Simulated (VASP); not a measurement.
Take Li$_{2}$S (antifluorite), against free atoms with fixed spin and no zero-point term, in VASP with PAW potentials, and its cohesive energy.

Question: One run gives 3.60 eV/atom. Which level is it?
A. PBE
B. LDA
C. PBEsol

Answer: C, PBEsol.  The others give 3.94 (LDA), 3.44 (PBE).

Only levels that ran to the end are used. Left out are those held back, those with too coarse a band path, GW runs whose mesh misses a band edge, hybrids' fits of cells that aren't cubic and levels without matching references; a question may draw on a part of the rest.
